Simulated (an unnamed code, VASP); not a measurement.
**Ni (free-standing square Ni monolayer, spacing 2.629 A): VASP beside the unnamed code**

Aim: how closely do two programs agree when they are given the same cell, functional and k mesh? The cell is taken from a series of runs on this material, whose earlier steps may have relaxed, scaled, displaced or heated it; both programs get it as it stands.

Calculated with the unnamed code; plane waves, with VASP 6.6.1 beside it; PBE.

## 1. Set-up

The cell holds 1 atom: 1 Ni. Cell: a = 2.629 Å, b = 2.629 Å, c = 14.000 Å, α = 90.0°, β = 90.0°, γ = 90.0°. As first built, before any earlier steps moved the atoms or strained the cell (in the runner's words): model lattice. Vacuum lies along c.

## 2. The unnamed code: single point, PBE, pair 1

The unnamed code runs on its PAW soft_1 files.

With cell and atoms fixed, the geometry can't cause a difference; cores, projectors, grids and the points listed under the comparison can.

File input.yaml:

```yaml
crystal:
  lattice:
    - [2.629, 0.0, 0.0]
    - [0.0, 2.629, 0.0]
    - [0.0, 0.0, 14.0]
  atoms:
    - { symbol: Ni, position: [0.0, 0.0, 0.5], spin: 1.0 }
magnetization:
  spin_polarized: true
kpoints:
  mp_grid: { grid: [8, 8, 1] }
hamiltonian:
  xc: pbe
  pseudopotentials: { kind: paw, paw: { folder: soft_1 } }
scf:
  occupations: { method: fermi_dirac, width: 0.1 }
  max_iter: 120
  convergence: { dr2_threshold: 1.0e-08 }
  lower_state_search: "off"
output:
  write_density: true
  write_potential: true
  elf: true
  volumetric_format: npy
```

Started as:

```
> dft run input.yaml --threads 4 --pin off --max-ram 8192MiB --backend cpu --events-out ev --progress --plain --runs-dir out
```

Numbers of over 12 decimals in the logs are rounded to 6 here.

Log:

```text
Engine: dft, aarch64-unknown-linux-gnu
Pseudopotentials: kind: paw
Pseudopotential: Ni, paw, valence charge 18, recommended cutoff 420 eV (normal), soft_1/Ni.paw
Functional definition: PBE
  parameter kappa = 0.804
  parameter beta = 0.066725
  exchange = pbe_x(kappa = kappa, mu = beta*pi^2/3)
  correlation = pbe_c(beta = beta)
Crystal: 1 atoms, lattice volume = 96.763 Å³
Basis set: ecut = 420 eV, 1923 PW (Γ)
Bands: 14, of which v1, the nominal top of the filled ones, is band 9 counted from 1 (8 counted from 0)
Symmetry: 16 space group operations
Space group: P4/mmm (ITA 123), of the structure as read, at distance tolerance 4.6e-5 Å
Magnetic group: BNS 123.339 (UNI 999), of the structure as read, at distance tolerance 4.6e-5 Å
k-points: 15 of 64
Non-local potential: Ni, projectors of the file, l = 0: 3, l = 1: 2, l = 2: 3, l = 3: 1
PAW form: soft (Blöchl's): semilocal exchange-correlation on the pseudo side does not see the compensation charge
PAW one-centre angular grid: Ni, 590 points (default); XC on 64 Gauss nodes
Initial density: superposition of atomic densities (neutral atoms: chi_scale 0, normalization atom)
Starting moments: Σ|m| = 1 μB on 1 of 1 site
Initial wavefunctions: pseudopotential atomic-orbital guess
Functional: x = pbe(κ = 0.804, μ = 0.219515), c = pbe(β = 0.066725)
SCF iter   1: F=—  HF=-5838.651976 eV  |F-HF|=—  |Δ(HF+E_count)|=         —  Δρ=6.15e-2 (↑3.44e-2 ↓6.15e-2)  dr2=6.37e0  dr2_m=1.78e-1  M=0.644 μB ∫|m|=0.648 μB  β_m=0.30  ethr=3.10e-3  ⟨swp⟩=5.2  Hψ=2299  notcnv=0
preconditioner: auto → LDOS  [metal: Δε(μ)=0.044 eV  Ē_g=9.387 eV  σ=0.100 eV  W_gap=0.11  n_scr=8 (ndim 8)  ℏωp=11.9 eV  f_vac=0.703  D(μ)=3.22/eV (n_scr^D=22)]
spin=Collinear: LDOS preconditioning applied to the charge; magnetization (m = ρ↑ − ρ↓) channel mixes plain (no charge-response kernel on spin).
SCF iter   2: F=—  HF=-5837.809068 eV  |F-HF|=—  |Δ(HF+E_count)|=   8.43e-1  Δρ=1.40e-2 (↑1.40e-2 ↓1.31e-2)  dr2=8.32e-1  dr2_m=3.31e-3  M=0.842 μB ∫|m|=0.849 μB  β_m=1.00  ethr=3.10e-3  ⟨swp⟩=3.1  Hψ=1058  notcnv=0  defer=12
SCF iter   3: F=—  HF=-5837.685650 eV  |F-HF|=—  |Δ(HF+E_count)|=   1.23e-1  Δρ=1.03e-2 (↑1.03e-2 ↓3.67e-3)  dr2=2.41e-1  dr2_m=2.04e-2  M=0.909 μB ∫|m|=0.932 μB  β_m=1.00  ethr=3.10e-3  ⟨swp⟩=1.9  Hψ=551  notcnv=0  defer=12
SCF iter   4: F=—  HF=-5837.640488 eV  |F-HF|=—  |Δ(HF+E_count)|=   4.52e-2  Δρ=7.52e-3 (↑4.02e-3 ↓7.52e-3)  dr2=1.38e-2  dr2_m=2.60e-2  M=0.995 μB ∫|m|=1.034 μB  β_m=1.00  ethr=1.34e-3  ⟨swp⟩=3.2  Hψ=701  notcnv=0  defer=12
SCF iter   5: F=—  HF=-5837.652692 eV  |F-HF|=—  |Δ(HF+E_count)|=   1.22e-2  Δρ=2.62e-3 (↑1.12e-3 ↓2.62e-3)  dr2=4.88e-3  dr2_m=1.45e-3  M=0.995 μB ∫|m|=1.041 μB  β_m=1.00  ethr=7.65e-5  ⟨swp⟩=2.2  Hψ=678  notcnv=0  defer=12
SCF iter   6: F=—  HF=-5837.666386 eV  |F-HF|=—  |Δ(HF+E_count)|=   1.37e-2  Δρ=1.96e-3 (↑6.61e-4 ↓1.96e-3)  dr2=2.73e-3  dr2_m=5.35e-4  M=1.000 μB ∫|m|=1.051 μB  β_m=1.00  ethr=2.71e-5  ⟨swp⟩=2.1  Hψ=605  notcnv=0  defer=12
SCF iter   7: F=—  HF=-5837.672081 eV  |F-HF|=—  |Δ(HF+E_count)|=   5.70e-3  Δρ=1.34e-3 (↑6.24e-4 ↓1.34e-3)  dr2=1.09e-3  dr2_m=2.98e-4  M=1.001 μB ∫|m|=1.054 μB  β_m=1.00  ethr=1.51e-5  ⟨swp⟩=2.2  Hψ=731  notcnv=0  defer=12
SCF iter   8: F=—  HF=-5837.675281 eV  |F-HF|=—  |Δ(HF+E_count)|=   3.20e-3  Δρ=9.31e-4 (↑6.15e-4 ↓9.31e-4)  dr2=1.03e-4  dr2_m=4.55e-4  M=1.006 μB ∫|m|=1.062 μB  β_m=1.00  ethr=6.07e-6  ⟨swp⟩=1.7  Hψ=583  notcnv=0  defer=8
SCF iter   9: F=—  HF=-5837.677534 eV  |F-HF|=—  |Δ(HF+E_count)|=   2.25e-3  Δρ=1.19e-3 (↑3.72e-4 ↓1.19e-3)  dr2=5.13e-4  dr2_m=2.39e-4  M=1.005 μB ∫|m|=1.063 μB  β_m=1.00  ethr=5.72e-7  ⟨swp⟩=2.1  Hψ=807  notcnv=0  defer=7
SCF iter  10: F=—  HF=-5837.678692 eV  |F-HF|=—  |Δ(HF+E_count)|=   1.16e-3  Δρ=8.97e-4 (↑4.57e-4 ↓8.97e-4)  dr2=2.73e-4  dr2_m=2.83e-4  M=1.013 μB ∫|m|=1.073 μB  β_m=1.00  ethr=5.72e-7  ⟨swp⟩=2.0  Hψ=811  notcnv=0  defer=6
[...]
spin-set hold released at iteration 15 (site moments' squared step at or under half its running peak, from the soft ceiling on): the magnetisation degrees of freedom join the quasi-Newton model from the next iteration; the mixer history was flushed
[...]
SCF iter  19: F=—  HF=-5837.681857 eV  |F-HF|=—  |Δ(HF+E_count)|=   4.08e-5  Δρ=1.50e-4 (↑6.87e-5 ↓1.50e-4)  dr2=2.89e-6  dr2_m=9.39e-6  M=1.026 μB ∫|m|=1.091 μB  β_m=0.79  ethr=2.96e-7  ⟨swp⟩=2.4  Hψ=582  notcnv=0  defer=6
SCF iter  20: F=—  HF=-5837.681915 eV  |F-HF|=—  |Δ(HF+E_count)|=   5.79e-5  Δρ=1.94e-4 (↑3.78e-5 ↓1.94e-4)  dr2=3.27e-5  dr2_m=6.04e-6  M=1.023 μB ∫|m|=1.090 μB  β_m=0.79  ethr=1.60e-8  ⟨swp⟩=2.5  Hψ=819  notcnv=0  defer=6
SCF iter  21: F=—  HF=-5837.681916 eV  |F-HF|=—  |Δ(HF+E_count)|=   6.21e-7  Δρ=3.27e-5 (↑1.22e-5 ↓3.27e-5)  dr2=7.26e-7  dr2_m=2.16e-7  M=1.024 μB ∫|m|=1.091 μB  β_m=0.89  ethr=1.60e-8  ⟨swp⟩=2.4  Hψ=707  notcnv=0  defer=6
SCF iter  22: F=—  HF=-5837.681917 eV  |F-HF|=—  |Δ(HF+E_count)|=   1.51e-6  Δρ=2.00e-5 (↑3.37e-6 ↓2.00e-5)  dr2=1.27e-7  dr2_m=1.01e-7  M=1.024 μB ∫|m|=1.091 μB  β_m=0.95  ethr=4.03e-9  ⟨swp⟩=2.6  Hψ=640  notcnv=0  defer=6
iter 23 met the thresholds in force, and the SCF goes on: an eigenvalue changes by 3.28 meV, over its tolerance of 0.16 meV (output.eigenvalues, Limitations)
SCF iter  23: F=-5837.681917 eV  HF=-5837.681917 eV  |F-HF|=8.80e-9  |Δ(HF+E_count)|=   7.74e-8  Δρ=2.35e-6 (↑1.05e-6 ↓2.35e-6)  dr2=3.00e-9  dr2_m=1.34e-9  M=1.024 μB ∫|m|=1.091 μB  β_m=0.97  ethr=5.56e-11  ⟨swp⟩=4.7  Hψ=1889  notcnv=0
iter 24 met the thresholds in force, and the SCF goes on: an eigenvalue changes by 0.33 meV, over its tolerance of 0.16 meV (output.eigenvalues, Limitations)
SCF iter  24: F=-5837.681917 eV  HF=-5837.681917 eV  |F-HF|=3.30e-10  |Δ(HF+E_count)|=   1.28e-8  Δρ=1.64e-6 (↑1.49e-7 ↓1.64e-6)  dr2=7.04e-10  dr2_m=5.68e-10  M=1.024 μB ∫|m|=1.091 μB  β_m=1.00  ethr=1.66e-11  ⟨swp⟩=2.4  Hψ=1561  notcnv=0
Mixer restart at iter 24: flushing history
SCF iter  25: F=-5837.681917 eV  HF=-5837.681917 eV  |F-HF|=6.05e-9  |Δ(HF+E_count)|=   1.59e-9  Δρ=2.45e-6 (↑1.06e-6 ↓2.45e-6)  dr2=6.35e-9  dr2_m=5.18e-10  M=1.024 μB ∫|m|=1.091 μB  ethr=3.91e-12  ⟨swp⟩=1.1  Hψ=1273  notcnv=0
SCF 1 converged in 25 iterations: F = -5837.681917 eV  dr2 = 6.35e-9
  greatest PAW one-centre occupation: 1.001 electrons in one spin orbital (limit 2), on the Ni atom at site 0 (counted from 0), in its partial waves of l = 1
WARN: The output density's exchange-correlation potential varies sharply where the density is thin. Do not read a vacuum level from v_tot or v_xc, or from such a field of the output density. On a cell that repeats whose density bears no net charge and no dipole along the vacuum's axis use v_es (v_loc + v_h of the components); under efield.dipole_correction with no amplitude use v_es + v_field, which holds any externa [...]
SCF converged after 25 iterations
an eigenvalue changed by more than its tolerance at an iteration that met the thresholds in force, so the SCF went on 2 times, its first undamped step at iteration 24: the last check found none over its tolerance
Magnetization: 1.0243 μB (9.5121 up, 8.4879 down)
Absolute magnetization: 1.0906 μB (∫|ρ↑−ρ↓|, with the PAW one-centre terms)
Spin contamination: 0.0178 ħ² per cell (⟨S²⟩ above its minimum at these occupations)
Per-site moments (μB) at R_I (Å): [(1.051434, 1.0844625)]
Free energy (F): -5837.681917 eV
Harris-Foulkes:  -5837.681917 eV  (|F-HF|=6.05e-9)
Internal energy: -5837.569251 eV  (E = F + TS)
E sigma→0 (E₀):  -5837.625584 eV
Entropy (-TS):   -0.112666 eV (-112.666 meV/atom)
Fermi energy:    -2.384436 eV
--- Per-component energies (eV) ---
  E_band       = -638.655543
  E_kinetic    = 333.572402
  E_local      = -11440.220096  (includes V_loc(G=0)·N_el)
  E_nonlocal   = -111.811418
  E_hartree    = 5664.170165
  E_xc         = -108.184581
  E_vxc        = -139.159447  (∫ρ·V_xc dr)
  E_paw        = -1662.489332  (= ΣΔE_a)
  E_vpaw       = -609.386414  (= ΣTr[D̂ρ^β])
  E_aug_tail   = 0.000855  (compensation charges beyond the density's cutoff)
  E_ewald      = 1487.392754
  E_smearing   = -0.112666  (= −TS)
  E_closure    = -0.000000  (closes the sum)
  Σ components = -5837.681917   (vs F -5837.681917, Δ=0.00e0)
--- Band table (eV; the first three rows and the last of 30) ---
  k-point 0 ↑: bands = [... 5 lower, -4.9467, -3.7992, -3.4316, -3.4316, -3.3485, -0.8884, 2.2829, 3.3971, ... 1 higher]
  k-point 1 ↑: bands = [... 5 lower, -4.8363, -3.7371, -3.6449, -3.4307, -3.4203, -0.4193, 2.6129, 3.7498, ... 1 higher]
  k-point 2 ↑: bands = [... 5 lower, -4.3674, -4.0347, -3.6232, -3.5751, -3.3928, 0.7802, 3.6042, 4.7924, ... 1 higher]
  k-point 14 ↓: bands = [... 5 lower, -3.0344, -3.0344, -2.4458, -1.7912, 3.7451, 3.7451, 7.0382, 8.2354, ... 1 higher]
```

Run time: 3.4 s. Hardware: 4 threads of Arm Neoverse N1, shared host; peak memory 0.3 GiB.

## 3. VASP: single point, PBE, pair 1

The same cell, functional, mesh and smearing now go to VASP, with its own data sets.

Lines of VASP's logs that name or quote its potential files are left out.

File INCAR:

```
SYSTEM = Ni
PREC = Accurate
ENCUT = 520
EDIFF = 1E-06
NELM = 200
ISMEAR = -1
SIGMA = 0.1
LREAL = .FALSE.
ALGO = Normal
GGA = PE
NBANDS = 12
ISPIN = 2
MAGMOM = 1.05
LASPH = .TRUE.
LMAXMIX = 4
LORBIT = 11
LWAVE = .FALSE.
LCHARG = .FALSE.
ISIF = 2
GGA_COMPAT = .FALSE.
```

File POSCAR:

```
Ni
1.0
    2.6290000000      0.0000000000      0.0000000000
    0.0000000000      2.6290000000      0.0000000000
    0.0000000000      0.0000000000     14.0000000000
Ni
1
Direct
    0.0000000000      0.0000000000      0.5000000000
```

File KPOINTS:

```
Automatic mesh
0
Gamma
8 8 1
0 0 0
```

PAW data sets: Ni (PBE family, release 64).

Started as:

```
> mpirun -np 1 vasp_std
```

Log:

```text
[banner, memory and clock lines left out]
running    1 mpi-ranks, on    1 nodes
 distrk:  each k-point on    1 cores,    1 groups
 distr:  one band on    1 cores,    1 groups

 POSCAR found type information on POSCAR Ni
 POSCAR found :  1 types and       1 ions
 LDA part: xc-table for (Slater+PW92), standard interpolation
 POSCAR, INCAR and KPOINTS ok, starting setup
 FFT: planning ... GRIDC
 FFT: planning ... GRID_SOFT
 FFT: planning ... GRID
 WAVECAR not read
 entering main loop
       N       E                     dE             d eps       ncg     rms          rms(c)
DAV:   1     0.404788321618E+02    0.40479E+02   -0.35798E+03   720   0.622E+02
DAV:   2    -0.278370389472E+01   -0.43263E+02   -0.41023E+02   796   0.138E+02
DAV:   3    -0.386684519498E+01   -0.10831E+01   -0.10793E+01   868   0.256E+01
DAV:   4    -0.387824442750E+01   -0.11399E-01   -0.11398E-01   912   0.307E+00
DAV:   5    -0.387845410280E+01   -0.20968E-03   -0.20967E-03   844   0.296E-01    0.664E+00
DAV:   6    -0.411398674001E+01   -0.23553E+00   -0.13756E+01   828   0.425E+01    0.957E+00
DAV:   7    -0.345562572987E+01    0.65836E+00   -0.30050E+00   760   0.201E+01    0.152E+00
DAV:   8    -0.344942309387E+01    0.62026E-02   -0.16684E-01   740   0.397E+00    0.101E+00
DAV:   9    -0.344806238730E+01    0.13607E-02   -0.14845E-02   772   0.123E+00    0.432E-01
DAV:  10    -0.344751488933E+01    0.54750E-03   -0.50159E-03   752   0.709E-01    0.257E-01
DAV:  11    -0.344802559486E+01   -0.51071E-03   -0.15236E-03   760   0.384E-01    0.175E-01
DAV:  12    -0.344786812947E+01    0.15747E-03   -0.18186E-03   780   0.483E-01    0.114E-01
DAV:  13    -0.344786687676E+01    0.12527E-05   -0.47612E-04   748   0.227E-01    0.506E-02
DAV:  14    -0.344783583630E+01    0.31040E-04   -0.51919E-05   740   0.825E-02    0.223E-02
[...]
DAV:  18    -0.344790153848E+01   -0.12567E-04   -0.31250E-06   748   0.160E-02    0.434E-03
DAV:  19    -0.344793257959E+01   -0.31041E-04   -0.15847E-06   756   0.114E-02    0.639E-03
DAV:  20    -0.344798244034E+01   -0.49861E-04   -0.37403E-06   764   0.115E-02    0.195E-03
DAV:  21    -0.344799241276E+01   -0.99724E-05   -0.34137E-07   756   0.588E-03    0.124E-03
DAV:  22    -0.344800565452E+01   -0.13242E-04   -0.54302E-07   744   0.449E-03    0.892E-04
DAV:  23    -0.344801200296E+01   -0.63484E-05   -0.25538E-07   744   0.217E-03    0.572E-04
DAV:  24    -0.344801305994E+01   -0.10570E-05   -0.46657E-08   740   0.234E-03    0.142E-04
DAV:  25    -0.344801348579E+01   -0.42585E-06   -0.88612E-09   672   0.623E-04
   1 F= -.34480135E+01 E0= -.33909521E+01  d E =-.114123E+00  mag=     0.9993
```

(Part 1 of 2 ends here.)

[Lines on the potential files, build, host, timing and source positions are cut from VASP's logs without a mark.]

[Logs are printed without paths, hosts, clocks, repeated set-up lines and the standing remarks that a program may print on its own settings, such as how far it seeks lower states.]

[Hosts, paths, dates, database ids (printed as entryN), source tags and the programs' standing remarks are cut or masked in the printed files.]

[VASP runs that did not converge can be left out without a line of their own.]
